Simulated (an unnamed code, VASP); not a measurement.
# PbS2 in two plane-wave programs

Wanted: the spread between two codes on one cell, functional and k mesh. The cell is generated by rule, not measured, and may not be a known phase. The cell is taken from a series of runs on this material, whose earlier steps may have relaxed, scaled, displaced or heated it; both programs get it as it stands.

Main program and level: unnamed code; plane waves, with VASP 6.6.1 beside it; LDA.

The structure was built from a prototype and need not be the compound's stable phase.

### Step 1. Set-up

Symmetry: Fm-3m, No. 225, cubic system. Conventional cell: a = 6.594 Å, b = 6.594 Å, c = 6.594 Å, α = 90.00°, β = 90.00°, γ = 90.00°. Nearest to Pb lie 8 S at 2.86 Å. Nearest to S lie 4 Pb at 2.86 Å. Farther neighbours and most contacts between anions are not listed.

As a file:

```cif
data_structure
_symmetry_space_group_name_H-M 'P 1'
_symmetry_Int_Tables_number 1
_cell_length_a 4.6629
_cell_length_b 4.6629
_cell_length_c 4.6629
_cell_angle_alpha 60.000
_cell_angle_beta 60.000
_cell_angle_gamma 60.000
_cell_volume 71.69
loop_
_atom_site_label
_atom_site_type_symbol
_atom_site_fract_x
_atom_site_fract_y
_atom_site_fract_z
_atom_site_occupancy
Pb1 Pb 0.00000 0.00000 0.00000 1
S2 S 0.25000 0.25000 0.25000 1
S3 S 0.75000 0.75000 0.75000 1
```

### Step 2. VASP: relaxation of cell and atoms, LDA

The relaxed volume is the usual yardstick between codes: in a stiff, nearly cubic crystal its relative difference is about their pressure difference at one cell divided by the bulk modulus.

Lines of VASP's logs that name or quote its potential files are left out.

File INCAR:

```
SYSTEM = PbS2
PREC = Accurate
ENCUT = 500
EDIFF = 1E-07
NELM = 120
ISMEAR = 0
SIGMA = 0.1
LREAL = .FALSE.
ALGO = Normal
GGA = CA
NBANDS = 19
LORBIT = 11
LWAVE = .FALSE.
LCHARG = .FALSE.
ISIF = 3
IBRION = 2
NSW = 80
EDIFFG = -0.005
LASPH = .TRUE.
GGA_COMPAT = .FALSE.
NELMIN = 4
```

File POSCAR:

```
PbS2
1.0
    0.0000000000      3.2971730000      3.2971730000
    3.2971730000      0.0000000000      3.2971730000
    3.2971730000      3.2971730000      0.0000000000
Pb S
1 2
Direct
    0.0000000000      0.0000000000      0.0000000000
    0.2500000758      0.2500000758      0.2500000758
    0.7500000758      0.7500000758      0.7500000758
```

File KPOINTS:

```
Automatic mesh
0
Gamma
10 10 10
0 0 0
```

Potentials, in the order of the species: Pb_d and S (LDA family, release 64).

Command:

```sh
$ mpirun -np 1 vasp_std
```

Numbers of over 12 decimals in the logs are rounded to 6 here.

What it wrote:

```text
[banner, memory and clock lines left out]
running    1 mpi-ranks, on    1 nodes
 distrk:  each k-point on    1 cores,    1 groups
 distr:  one band on    1 cores,    1 groups

 POSCAR found type information on POSCAR PbS
 POSCAR found :  2 types and       3 ions
 LDA part: xc-table for (Slater(with rela. corr.)+CA(PZ))
 , standard interpolation
 POSCAR, INCAR and KPOINTS ok, starting setup
 FFT: planning ... GRIDC
 FFT: planning ... GRID_SOFT
 FFT: planning ... GRID
 WAVECAR not read
 entering main loop
       N       E                     dE             d eps       ncg     rms          rms(c)
DAV:   1     0.220829229421E+03    0.22083E+03   -0.11818E+04  1786   0.134E+03
DAV:   2     0.724628289408E+01   -0.21358E+03   -0.20702E+03  1918   0.340E+02
DAV:   3    -0.124023716166E+02   -0.19649E+02   -0.19221E+02  2401   0.110E+02
DAV:   4    -0.130975852800E+02   -0.69521E+00   -0.68090E+00  2133   0.207E+01
DAV:   5    -0.131219222085E+02   -0.24337E-01   -0.24322E-01  2523   0.418E+00    0.631E+00
DAV:   6    -0.128481062713E+02    0.27382E+00   -0.74449E-01  2816   0.928E+00    0.410E+00
DAV:   7    -0.128387624414E+02    0.93438E-02   -0.82627E-02  2050   0.177E+00    0.178E+00
DAV:   8    -0.128362356511E+02    0.25268E-02   -0.77002E-03  2400   0.111E+00    0.866E-02
DAV:   9    -0.128362026263E+02    0.33025E-04   -0.41762E-04  2369   0.269E-01    0.563E-02
DAV:  10    -0.128362248948E+02   -0.22268E-04   -0.74687E-05  2122   0.905E-02    0.160E-02
DAV:  11    -0.128362252801E+02   -0.38527E-06   -0.24379E-05  2289   0.685E-02    0.116E-02
DAV:  12    -0.128362252201E+02    0.59999E-07   -0.24388E-06  2222   0.137E-02    0.123E-03
DAV:  13    -0.128362252665E+02   -0.46389E-07   -0.18569E-07  1732   0.325E-03
   1 F= -.12836225E+02 E0= -.12827022E+02  d E =-.128362E+02
 curvature:   0.00 expect dE= 0.000E+00 dE for cont linesearch  0.000E+00
 trial: gam= 0.00000 g(F)=  0.703E-40 g(S)=  0.689E-03 ort = 0.000E+00 (trialstep = 0.100E+01)
 search vector abs. value=  0.689E-03
 bond charge predicted
       N       E                     dE             d eps       ncg     rms          rms(c)
DAV:   1    -0.128430380276E+02   -0.68128E-02   -0.20575E-01  2363   0.700E+00    0.478E-01
DAV:   2    -0.128374960767E+02    0.55420E-02   -0.11748E-02  2336   0.189E+00    0.168E-01
DAV:   3    -0.128364715768E+02    0.10245E-02   -0.43415E-03  2390   0.102E+00    0.417E-02
DAV:   4    -0.128364774553E+02   -0.58784E-05   -0.12833E-04  1882   0.109E-01    0.195E-02
DAV:   5    -0.128364768745E+02    0.58082E-06   -0.97214E-06  2078   0.359E-02    0.480E-03
DAV:   6    -0.128364768293E+02    0.45158E-07   -0.11322E-06  2678   0.900E-03    0.219E-03
DAV:   7    -0.128364768144E+02    0.14898E-07   -0.33786E-08  1094   0.197E-03
   2 F= -.12836477E+02 E0= -.12827425E+02  d E =-.251548E-03
 trial-energy change:   -0.000252  1 .order   -0.000251   -0.000689    0.000186
 step:   0.7873(harm=  0.7873)  dis= 0.00000  next Energy=   -12.836496 (dE=-0.271E-03)
 bond charge predicted
       N       E                     dE             d eps       ncg     rms          rms(c)
DAV:   1    -0.128367930478E+02   -0.31622E-03   -0.93608E-03  2360   0.151E+00    0.101E-01
DAV:   2    -0.128365430309E+02    0.25002E-03   -0.53132E-04  2330   0.398E-01    0.359E-02
DAV:   3    -0.128364963590E+02    0.46672E-04   -0.19776E-04  2387   0.217E-01    0.880E-03
DAV:   4    -0.128364966119E+02   -0.25298E-06   -0.58466E-06  1882   0.235E-02    0.408E-03
DAV:   5    -0.128364965793E+02    0.32650E-07   -0.44261E-07  2072   0.777E-03
   3 F= -.12836497E+02 E0= -.12827413E+02  d E =-.271313E-03
 curvature:  -0.39 expect dE=-0.912E-07 dE for cont linesearch -0.912E-07
 trial: gam= 0.00000 g(F)=  0.391E-41 g(S)=  0.232E-06 ort =-0.126E-04 (trialstep = 0.957E+00)
 search vector abs. value=  0.232E-06
 reached required accuracy - stopping structural energy minimisation
```

Hardware: 1 MPI rank of Intel Xeon Platinum 8488C (Sapphire Rapids), shared host.

Parts of OUTCAR (step 2):

```text
ion  position               nearest neighbor table
   1  0.000  0.000  0.000-   3 2.86   2 2.86   2 2.86   2 2.86   3 2.86   3 2.86   3 2.86   2 2.86

  LATTYP: Found a face centered cubic cell.
 ALAT       =     6.5943460000

 Subroutine GETGRP returns: Found 48 space group operations
 (whereof 48 operations were pure point group operations)

The static configuration has the point symmetry O_h .

 Found     47 irreducible k-points:

   k-points           NKPTS =     47   k-points in BZ     NKDIM =     47   number of bands    NBANDS=     19

   dimension x,y,z NGX =    36 NGY =   36 NGZ =   36
   dimension x,y,z NGXF=    72 NGYF=   72 NGZF=   72

   ENCUT  =  500.0 eV  36.75 Ry    6.06 a.u.   8.50  8.50  8.50*2*pi/ulx,y,z

   NELECT =      26.0000    total number of electrons

 k-points in reciprocal lattice and weights: Automatic mesh
   0.00000000  0.00000000  0.00000000       0.001
   0.10000000  0.00000000  0.00000000       0.008
   0.20000000  0.00000000  0.00000000       0.008
   0.30000000  0.00000000  0.00000000       0.008
   0.40000000  0.00000000  0.00000000       0.008
   0.50000000  0.00000000  0.00000000       0.004
   0.10000000  0.10000000  0.00000000       0.006
   0.20000000  0.10000000  0.00000000       0.024
   0.30000000  0.10000000  0.00000000       0.024
[...]
-0.30000000  0.40000000  0.20000000       0.024
  -0.30000000  0.50000000  0.20000000       0.012

 average (electrostatic) potential at core
       1 -91.8990       2 -86.8695       3 -86.8695

 E-fermi :   4.6878

 k-point     1 :       0.0000    0.0000    0.0000
  band No.  band energies     occupation
    ...
     10       2.2839      2.00000
     11       2.2839      2.00000
     12       3.4809      2.00000
     13       3.4809      2.00000
     14       3.4809      2.00000
     15       7.2304      0.00000
     16       7.2304      0.00000
     17       7.2304      0.00000
     18      11.5726      0.00000
     19      11.5726      0.00000

 k-point     2 :       0.1000    0.0000    0.0000
  band No.  band energies     occupation
    ...
     10       2.2184      2.00000
     11       2.2184      2.00000
     12       3.4429      2.00000
     13       3.4429      2.00000
     14       4.0339      2.00000
     15       7.3603      0.00000
     16       7.3897      0.00000
     17       7.3897      0.00000
     18      11.7764      0.00000
     19      11.7764      0.00000

 k-point     3 :       0.2000    0.0000    0.0000
  band No.  band energies     occupation
    ...
      9       1.9895      2.00000
     10       2.0682      2.00000
     11       2.0682      2.00000
     12       3.3278      2.00000
     13       3.3278      2.00000
     14       4.7634      0.28490
     15       7.8485      0.00000
     16       7.8485      0.00000
     17       7.9599      0.00000
     18      12.3364      0.00000
    ...

  Total        0.0021912      0.0021912      0.0021912      0.0000000      0.0000000     -0.0000000
  in kB        0.0491945      0.0491945      0.0491945      0.0000000      0.0000000     -0.0000000
  external PRESSURE =       0.0491945 kB  Pullay stress =       0.0000000 kB

  energy-cutoff  :      500.00
  volume of cell :       71.36
      direct lattice vectors                 reciprocal lattice vectors
    -0.000000000  3.292184465  3.292184465    -0.151874843  0.151874843  0.151874843
     3.292184465 -0.000000000  3.292184465     0.151874843 -0.151874843  0.151874843
     3.292184465  3.292184465 -0.000000000     0.151874843  0.151874843 -0.151874843

 POSITION                                       TOTAL-FORCE (eV/Angst)
 -----------------------------------------------------------------------------------
      0.00000      0.00000      0.00000        -0.000000      0.000000     -0.000000
      1.64609      1.64609      1.64609        -0.000000     -0.000000     -0.000000
      4.93828      4.93828      4.93828         0.000000      0.000000      0.000000
 -----------------------------------------------------------------------------------
    total drift:                               -0.000517     -0.000517     -0.000517

  FREE ENERGIE OF THE ION-ELECTRON SYSTEM (eV)
  ---------------------------------------------------
  free  energy   TOTEN  =       -12.8364965793 eV

  energy  without entropy=      -12.8183300740  energy(sigma->0) =      -12.82741333

 reached required accuracy - stopping structural energy minimisation

 total charge
# of ion       s       p       d       tot
------------------------------------------
    1        1.372   0.629   9.876  11.876
    2        1.387   2.221   0.000   3.607
    3        1.387   2.221   0.000   3.607
--------------------------------------------------
tot          4.145   5.070   9.876  19.091

[... 3 further parts left out ...]
```

CONTCAR:

```
PbS2
   1.00000000000000
    -0.0000000000000000    3.2921844652584626    3.2921844652584626
     3.2921844652584626   -0.0000000000000000    3.2921844652584626
     3.2921844652584626    3.2921844652584626   -0.0000000000000000
  Pb              S
     1     2
Direct
     0.0000000000000000    0.0000000000000000    0.0000000000000000
     0.2500000758000027    0.2500000758000027    0.2500000758000027
     0.7500000758000027    0.7500000758000027    0.7500000758000027
```

### Step 3. The unnamed code: relaxation of cell and atoms, LDA

The unnamed code runs on its default PAW (the set named soft_2) files.

The same cell, functional (in two slightly different forms), mesh and smearing now go to the unnamed code, which takes its cutoff from its data sets.

File input.yaml:

```yaml
crystal:
  lattice:
    - [0.0, 3.2971730781, 3.2971730781]
    - [3.2971730781, 0.0, 3.2971730781]
    - [3.2971730781, 3.2971730781, 0.0]
  atoms:
    - { symbol: Pb, position: [0.0, 0.0, 0.0] }
    - { symbol: S, position: [0.25, 0.25, 0.25] }
    - { symbol: S, position: [0.75, 0.75, 0.75] }
kpoints:
  mp_grid: { grid: [10, 10, 10] }
hamiltonian:
  xc: lda
scf:
  occupations: { method: gaussian, width: 0.1 }
output:
  forces: true
  stress: true
  eigenvalues: true
relax:
  adjacent_minimum: "off"
  f_tol: 0.003
  max_steps: 80
  cell: { stress_tol: 0.03 }
```

Command:

```sh
$ dft run input.yaml --threads 4 --pin off --max-ram 8192MiB --backend cpu --events-out ev --progress --plain --runs-dir out
```

What it wrote:

```text
Engine: dft, aarch64-unknown-linux-gnu
Pseudopotentials: kind: paw
Pseudopotential: Pb, paw, valence charge 14, recommended cutoff 420 eV (normal), Pb.paw
Pseudopotential: S, paw, valence charge 6, recommended cutoff 420 eV (normal), S.paw
Functional definition: SPW92
  exchange = slater_x
  correlation = pw_c
Crystal: 3 atoms, lattice volume = 71.689 Å³
Basis set: ecut = 420 eV, 1411 PW (Γ)
Bands: 17, of which v1, the nominal top of the filled ones, is band 13 counted from 1 (12 counted from 0)
Symmetry: 48 space group operations
Space group: Fm-3m (ITA 225), of the structure as read, at distance tolerance 4.2e-5 Å
k-points: 47 of 1000
Non-local potential: Pb, projectors of the file, l = 0: 2, l = 1: 2, l = 2: 2, l = 3: 2
Non-local potential: S, projectors of the file, l = 0: 2, l = 1: 2, l = 2: 2
PAW form: soft (Blöchl's): semilocal exchange-correlation on the pseudo side does not see the compensation charge
PAW frozen core: Pb, regenerated for the run's functional, and the local potential with it (the file was generated under x = pbe(κ = 0.804, μ = 0.219515), c = pbe(β = 0.066725))
PAW frozen core: S, regenerated for the run's functional, and the local potential with it (the file was generated under x = pbe(κ = 0.804, μ = 0.219515), c = pbe(β = 0.066725))
PAW one-centre angular grid: Pb, 590 points (default); XC on 64 Gauss nodes
PAW one-centre angular grid: S, 110 points (default); XC on 64 Gauss nodes
Initial density: superposition of atomic densities (neutral atoms: chi_scale 0, normalization atom), corrected by the library's trained network
Initial wavefunctions: pseudopotential atomic-orbital guess
Functional: x = slater, c = lda
SCF iter   1: F=—  HF=-13340.652183 eV  |F-HF|=—  |Δ(HF+E_count)|=         —  Δρ=8.19e-3  dr2=5.05e-2  ethr=1.77e-3  ⟨swp⟩=7.1  Hψ=4533  notcnv=0
preconditioner: auto → LDOS  [metal: Δε(μ)=0.037 eV  Ē_g=13.050 eV  σ=0.100 eV  W_gap=0.20  n_scr=14 (ndim 8)  ℏωp=22.4 eV  f_vac=0.045  D(μ)=3.93/eV (n_scr^D=26)  β→1.0]
SCF iter   2: F=—  HF=-13340.638831 eV  |F-HF|=—  |Δ(HF+E_count)|=   1.34e-2  Δρ=2.78e-3  dr2=1.23e-2  ethr=1.94e-4  ⟨swp⟩=1.0  Hψ=1188  notcnv=0
SCF iter   3: F=—  HF=-13340.634950 eV  |F-HF|=—  |Δ(HF+E_count)|=   3.88e-3  Δρ=1.93e-3  dr2=1.47e-3  ethr=4.73e-5  ⟨swp⟩=2.0  Hψ=1552  notcnv=0
SCF iter   4: F=—  HF=-13340.634488 eV  |F-HF|=—  |Δ(HF+E_count)|=   4.62e-4  Δρ=1.54e-4  dr2=1.45e-5  ethr=5.67e-6  ⟨swp⟩=2.0  Hψ=1175  notcnv=0
SCF iter   5: F=—  HF=-13340.634483 eV  |F-HF|=—  |Δ(HF+E_count)|=   4.50e-6  Δρ=4.98e-5  dr2=9.85e-7  ethr=5.59e-8  ⟨swp⟩=2.0  Hψ=1414  notcnv=0
SCF iter   6: F=-13340.634483 eV  HF=-13340.634483 eV  |F-HF|=9.11e-9  |Δ(HF+E_count)|=   2.34e-7  Δρ=8.31e-6  dr2=3.36e-8  ethr=3.85e-10  ⟨swp⟩=6.5  Hψ=4095  notcnv=0
SCF 1 converged in 6 iterations: F = -13340.634483 eV  dr2 = 3.36e-8
  greatest PAW one-centre occupation: 0.982 electrons in one spin orbital (limit 2), on the Pb atom at site 0 (counted from 0), in its partial waves of l = 2
relax step   1: F+E_penalty+E_count = -13340.63448296 eV  Δ(F+E_penalty+E_count) = +0.000e0 eV  max|allowed force component| = 4.934e-17 eV/Å  Δτ_max = 0.0000 Å  P = -0.220 GPa  Ω = 71.689 Å³  (6 SCF iters, dr2 threshold 1.00e-7 eV, accepted)
[...]
relax step   2: F+E_penalty+E_count = -13340.63466881 eV  Δ(F+E_penalty+E_count) = -1.858e-4 eV  max|allowed force component| = 1.542e-16 eV/Å  Δτ_max = 0.0000 Å  P = +0.098 GPa  Ω = 71.300 Å³  energy of the carried Pulay correction = +3.581e-5 eV  (4 SCF iters, dr2 threshold 1.21e-7 eV, accepted)
[...]
relax step   3: F+E_penalty+E_count = -13340.63469426 eV  Δ(F+E_penalty+E_count) = -2.545e-5 eV  max|allowed force component| = 1.974e-16 eV/Å  Δτ_max = 0.0000 Å  P = -0.001 GPa  Ω = 71.420 Å³  energy of the carried Pulay correction = +2.477e-5 eV  (3 SCF iters, dr2 threshold 2.42e-8 eV, accepted)
[...]
relax step   4: F+E_penalty+E_count = -13340.63466853 eV  Δ(F+E_penalty+E_count) = +2.573e-5 eV  max|allowed force component| = 1.727e-16 eV/Å  Δτ_max = 0.0000 Å  P = -0.001 GPa  Ω = 71.420 Å³  stress off target by 8.65e-4 GPa  SCF on the basis re-selected at this cell (its energy is not comparable with the rows above)  (5 SCF iters)
basis re-selected at this cell: Δ(F+E_penalty+E_count) = +2.573e-5 eV, ΔP = -0.000 GPa vs the last step (what re-selecting the basis moved, of the pressure what is left beyond the Pulay correction that the steps carried, after the strain that the cell walked since its last selection, with what the two solves' SCF thresholds leave and, on support functions, any second-order correction that the steps lacked; it is no m [...]
SCF converged after 5 iterations
Free energy (F): -13340.634669 eV
Harris-Foulkes:  -13340.634669 eV  (|F-HF|=3.64e-12)
Internal energy: -13340.616075 eV  (E = F + TS)
E sigma→0 (E₀):  -13340.625372 eV
Entropy (-TS):   -0.018594 eV (-6.198 meV/atom)
Fermi energy:    6.850947 eV
--- Per-component energies (eV) ---
  E_band       = -66.090695
  E_kinetic    = 501.067082
  E_local      = -1438.307430  (includes V_loc(G=0)·N_el)
  E_nonlocal   = 414.918402
  E_hartree    = 555.825173
  E_xc         = -409.792725
  E_vxc        = -306.591400  (∫ρ·V_xc dr)
  E_paw        = -11240.973100  (= ΣΔE_a)
  E_vpaw       = -348.827745  (= ΣTr[D̂ρ^β])
  E_aug_tail   = 0.000049  (compensation charges beyond the density's cutoff)
  E_ewald      = -1723.582207
  E_core_change = 0.228681  (= ΣΔE_core)
  E_smearing   = -0.018594  (= −TS)
  E_closure    = -0.000000  (closes the sum)
  Σ components = -13340.634669   (vs F -13340.634669, Δ=0.00e0)
--- Forces (eV/Å), atoms counted from 1 ---
  atom   1  Pb    -0.00000000     0.00000000    -0.00000000
  atom   2  S     -0.00000000    -0.00000000    -0.00000000
  atom   3  S      0.00000000     0.00000000     0.00000000
  max |Σ_I F_I| component: 3.70e-17 eV/Å
--- Stress (GPa, compression-positive) ---
       -0.000865      -0.000000      -0.000000
       -0.000000      -0.000865      -0.000000
       -0.000000      -0.000000      -0.000865
  P = ⅓ Tr σ = -0.0009 GPa (-0.009 kbar)
--- Band table (eV; the first three rows and the last of 47) ---
  k-point 0: bands = [... 9 lower, 4.4604, 4.4604, 5.6530, 5.6530, 5.6530, 9.3964, 9.3964, 9.3964]
  k-point 1: bands = [... 9 lower, 4.3949, 4.3949, 5.6153, 5.6153, 6.1997, 9.5253, 9.5551, 9.5551]
  k-point 2: bands = [... 9 lower, 4.2446, 4.2446, 5.5011, 5.5011, 6.9214, 10.0119, 10.0119, 10.1219]
  k-point 46: bands = [... 9 lower, 3.7443, 5.0207, 6.4475, 7.1376, 7.2970, 11.4075, 11.9501, 12.6410]
--- Relaxed structure (3 steps of the walk, 3 accepted, 1 SCFs on fresh bases) ---
  F+E_penalty+E_count = -13340.63466853 eV   max|allowed force component| = 1.727e-16 eV/Å   (the final SCF, on the basis selected at the relaxed cell)
  cell:  # Å, volume = 71.4198 Å³
    - [0, 3.293035, 3.293035]
    - [3.293035, 0, 3.293035]
    - [3.293035, 3.293035, 0]
  atoms:
    - { symbol: Pb, position: [0, 0, 0] }
    - { symbol: S, position: [0.250000, 0.250000, 0.250000] }
    - { symbol: S, position: [0.750000, 0.750000, 0.750000] }
```

The job ended after 6.6 s (4 threads of Arm Neoverse N1, shared host; peak memory 0.46 GiB).

### Step 4. Differences

Known differences besides the potentials themselves: the two LDA forms differ slightly; the cutoff is 420 eV in the unnamed code and 500 eV in VASP; VASP's log shows a relativistic correction to its local exchange, the unnamed code's none; the unnamed code adds a Pulay correction to the stress that steers its cell, VASP none. Total energies have different zeros and are not compared.

The two programs side by side:

```tsv
quantity	unnamed code	VASP	difference
volume (Å³)	71.42	71.36	+0.08 %
edge a after relaxation, in the typed setting (Å)	4.657	4.656	+0.03 %
```

### Step 5. What came out

```
difference in volume (relaxation of cell and atoms, LDA) : 0.077 %
```

In words: The difference in volume is 0.077 % (relaxation of cell and atoms, LDA), within the 1.2 % picked in this series as the mark of a large difference, as far as the stopping tolerances let one tell. 1 further pair of this series is not shown here. How closely two codes agree says nothing of how well the functional describes the real material.

[Lines on the potential files, build, host, timing and source positions are cut from VASP's logs without a mark.]

[Logs are printed without paths, hosts, clocks, repeated set-up lines and the standing remarks that a program may print on its own settings, such as how far it seeks lower states.]

[Hosts, paths, dates, database ids (printed as entryN), source tags and the programs' standing remarks are cut or masked in the printed files.]

[VASP runs that did not converge can be left out without a line of their own.]
